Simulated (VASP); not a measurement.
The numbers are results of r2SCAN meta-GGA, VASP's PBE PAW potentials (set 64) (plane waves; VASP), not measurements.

Input for VASP

INCAR:
```
LMAXMIX = 4   # l cut-off of mixed one-centre charges
LVHAR = .True.
ISMEAR = 1
LASPH = .True.   # aspherical one-centre terms
LCHARG = .False.
NELMIN = 4
METAGGA = R2SCAN
SYSTEM = Ba(100) slab
ENCUT = 400   # plane-wave cut-off (eV)
LORBIT = 11   # lm-projected
LMIXTAU = .True.
LWAVE = .False.
LREAL = .False.   # projection in real space or not
NELM = 100   # most electronic steps
SIGMA = 0.1   # width (eV)
ALGO = Normal   # blocked Davidson
DIPOL = 0.5 0.5 0.5
PREC = Normal
LDIPOL = .True.
EDIFF = 1E-6
IDIPOL = 3
```

File POSCAR:
```
Ba(100) slab
1
    5.0798288042     0.0000000000     0.0000000000
    0.0000000000     5.0798288042     0.0000000000
    0.0000000000     0.0000000000    25.3384289357
Ba
4
Direct
  0.5000000000   0.0000000000   0.3477171447
  0.0000000000   0.5000000000   0.4532054353
  0.5000000000   0.0000000000   0.5467945647
  0.0000000000   0.5000000000   0.6522828553
```

**KPOINTS**
```
Automatic mesh
0
Gamma
6 6 1
0 0 0
```

POTCAR, in this order: Ba_sv (PBE.64 set). Program: vasp_std. Read from the step before: WAVECAR.

The resulting files:

File OSZICAR:
```
       N       E                     dE             d eps       ncg     rms          rms(c)
DAV:   1    -0.104652522324E+03   -0.10465E+03   -0.27839E-05   488   0.326E-02    0.123E-03
DAV:   2    -0.104652522295E+03    0.29143E-07   -0.26654E-06   384   0.823E-03    0.773E-04
DAV:   3    -0.104652522115E+03    0.17945E-06   -0.19693E-06   352   0.838E-03    0.426E-04
DAV:   4    -0.104652522062E+03    0.53480E-07   -0.11394E-06   336   0.843E-03
   1 F= -.10465252E+03 E0= -.10465125E+03  d E =-.380447E-02
```

File OUTCAR:
```
------------------------ aborting loop because EDIFF is reached ----------------------------------------
  FORCE on cell =-STRESS in cart. coord.  units (eV):
  Direction    XX          YY          ZZ          XY          YZ          ZX
  --------------------------------------------------------------------------------------
  Total       -1.2133683     -1.2133683     -0.4292686      0.0000000      0.0000000      0.0000000
  in kB       -2.9732085     -2.9732085     -1.0518694      0.0000000      0.0000000      0.0000000
  external PRESSURE =      -2.3327622 kB  Pullay stress =       0.0000000 kB
  volume of cell :      653.85
      direct lattice vectors                 reciprocal lattice vectors
     5.079828804  0.000000000  0.000000000     0.196857028  0.000000000  0.000000000
     0.000000000  5.079828804  0.000000000     0.000000000  0.196857028  0.000000000
     0.000000000  0.000000000 25.338428936     0.000000000  0.000000000  0.039465746
 POSITION                                       TOTAL-FORCE (eV/Angst)
 -----------------------------------------------------------------------------------
      2.53991      0.00000      8.81061        -0.000000      0.000000      0.047406
      0.00000      2.53991     11.48351         0.000000     -0.000000      0.024585
      2.53991      0.00000     13.85492         0.000000      0.000000     -0.024585
      0.00000      2.53991     16.52782         0.000000     -0.000000     -0.047406
 -----------------------------------------------------------------------------------
    total drift:                                0.000000     -0.000000     -0.000000
  FREE ENERGIE OF THE ION-ELECTRON SYSTEM (eV)
  ---------------------------------------------------
  free  energy   TOTEN  =      -104.6525220616 eV

  energy  without entropy=     -104.6487175960  energy(sigma->0) =     -104.65125391

 total charge

# of ion       s       p       d       tot
------------------------------------------
    1        2.070   5.577   0.190   7.837
    2        2.064   5.568   0.262   7.894
    3        2.064   5.568   0.262   7.894
    4        2.070   5.577   0.190   7.837
--------------------------------------------------
tot          8.268  22.291   0.905  31.463
```
(Selected blocks of OUTCAR.)

File OUTCAR:
```
 val. band max:       -0.7071825012   @ k =   0.3333   0.1667   0.0000

 cond. band min:      -0.5705495283   @ k =   0.3333   0.0000   0.0000


 Fermi energy:        -0.5986180922

 k-point     1 :       0.0000    0.0000    0.0000
  band No.  band energies     occupation
      1     -31.3470      2.00000
      2     -31.3469      2.00000
      3     -30.4919      2.00000
      4     -30.4478      2.00000
      5     -16.1178      2.00000
      6     -16.1130      2.00000
      7     -16.0095      2.00000
      8     -16.0095      2.00000
      9     -16.0085      2.00000
     10     -16.0085      2.00000
     11     -15.3452      2.00000
     12     -15.2732      2.00000
     13     -15.2732      2.00000
     14     -15.1935      2.00000
     15     -15.0924      2.00000
     16     -15.0924      2.00000
     17      -3.1955      2.00000
     18      -2.4914      2.00000
     19      -1.5393      2.00000
     20      -1.0710      2.00000
     21      -0.9843      2.00000
     22      -0.4025     -0.01807
     23       0.0728     -0.00000
     24       0.1382     -0.00000

 k-point     2 :       0.1667    0.0000    0.0000
  band No.  band energies     occupation
      1     -31.3463      2.00000
      2     -31.3463      2.00000
      3     -30.4883      2.00000
      4     -30.4501      2.00000
      5     -16.1174      2.00000
      6     -16.1122      2.00000
      7     -16.0286      2.00000
      8     -16.0284      2.00000
      9     -16.0070      2.00000
     10     -16.0062      2.00000
     11     -15.3477      2.00000
     12     -15.3118      2.00000
     13     -15.2608      2.00000
     14     -15.1675      2.00000
     15     -15.1073      2.00000
     16     -15.1040      2.00000
     17      -2.9504      2.00000
     18      -2.2913      2.00000
     19      -1.3962      2.00000
     20      -0.9548      2.00001
     21      -0.8464      2.00256
     22      -0.3620     -0.00412
     23       0.0734     -0.00000
     24       0.2272     -0.00000
...
```

This is a static run at fixed positions: its electronic steps converged, but forces of up to 0.047 eV/Å remain, so the slab is not fully relaxed. The slab is a metal: the space between the printed band edges comes from the coarse 6×6×1 mesh and is no band gap. Unless said otherwise, spin-orbit coupling is left out, though it shifts the bands of the heavy elements here.

The cell is a thin slab with vacuum, built from Ba (bcc): (100) face.
